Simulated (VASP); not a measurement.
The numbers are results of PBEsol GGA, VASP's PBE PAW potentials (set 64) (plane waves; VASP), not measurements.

A VASP calculation is set up with these files.

INCAR:
```
! general
SYSTEM  = ZnSe
PREC    = Accurate
ENCUT   = 480
LREAL   = .FALSE.
LASPH   = .TRUE.

! electronic loop
EDIFF   = 1E-7
NELM    = 100
ALGO    = Normal
LMAXMIX = 4

! smearing
ISMEAR  = 0
SIGMA   = 0.05

! functional
GGA     = PS

! ions
ISIF    = 2

! output
LWAVE   = .FALSE.
LCHARG  = .FALSE.
```

**POSCAR**
```
ZnSe
1
   -0.0000000000     2.8172648088     2.8172648088
    2.8172648088     0.0000000000     2.8172648088
    2.8172648088     2.8172648088     0.0000000000
Zn Se
1 1
Direct
  0.0000000000   0.0000000000   0.0000000000
  0.2322522896   0.2677477104   0.2677477104
```

KPOINTS:
```
Automatic mesh
0
Gamma
8 8 8
0 0 0
```

POTCAR, in this order: Zn Se (PBE.64 set). Program: vasp_std.

### Question
What does the run give for the energy per atom (σ→0), largest force, band gap (on the k-mesh)?

### Answer

```json
{
 "energy per atom (σ→0)": "-3.372 eV/atom",
 "band gap (on the k-mesh)": "1.15 eV",
 "largest_force": "0.578 eV/Å"
}
```

**OSZICAR**
```
...
DAV:   7    -0.674642466923E+01    0.17189E-01   -0.22627E-01  2700   0.499E+00    0.167E+00
DAV:   8    -0.674416892757E+01    0.22557E-02   -0.38930E-03  2953   0.695E-01    0.482E-01
DAV:   9    -0.674391341514E+01    0.25551E-03   -0.81908E-04  2918   0.415E-01    0.678E-02
DAV:  10    -0.674396029142E+01   -0.46876E-04   -0.20577E-04  2783   0.186E-01    0.225E-02
DAV:  11    -0.674395877530E+01    0.15161E-05   -0.26642E-05  2991   0.772E-02    0.456E-03
DAV:  12    -0.674395886254E+01   -0.87239E-07   -0.71302E-06  2853   0.194E-02    0.231E-03
DAV:  13    -0.674395886839E+01   -0.58492E-08   -0.54569E-07  2720   0.890E-03
   1 F= -.67439589E+01 E0= -.67439589E+01  d E =-.835579E-12
```

The compound is ZnSe in the zinc blende structure. This cell was strained or had an atom moved on purpose.
